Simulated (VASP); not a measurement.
```
CELL_PARAMETERS angstrom
      1.72282    -3.14966     0.00000
      1.72282     3.14966     0.00000
      0.00000     0.00000     5.55452
ATOMIC_POSITIONS crystal
  Tm 0.33333 0.66667 0.25000
  Tm 0.67239 0.33905 0.75000
```

The base run (VASP): PBE GGA, plane waves, VASP's PBE PAW potentials (set 64). Numerical set-up: 400 eV cut-off, 11×11×6 Γ-centred mesh, first-order Methfessel-Paxton smearing of 0.10 eV, potentials Tm_3.

The 4f electrons are frozen in the core of the lanthanide potential, so the 4f levels and their magnetism are missing.

One setting is varied; ΔE counts from the base run. The base run took about 2 core-minutes. Costs are core time on shared hosts, one run each; read them as rough ratios.

Pressures at a finite cut-off, here 400 eV, hold a Pulay part, which wasn't tested here.

```csv
setting,cost over the base run,electronic steps,ΔE (meV/atom),pressure (GPa)
ISYM = 1,within a factor of 2,11,0.0,0.33
SYMPREC = 1E-3,within a factor of 2,11,0.0,0.33
base run,reference,11,0.0,0.33
ISYM = 0,within a factor of 2,11,0.0,0.33
ISYM = -1,about 3 times,11,0.0,0.33
```

Left out are runs that failed, have no time on record or changed the cell.

The crystal is the metal Tm in the hcp structure. The cell was not relaxed at this level, it is distorted from the ideal structure.
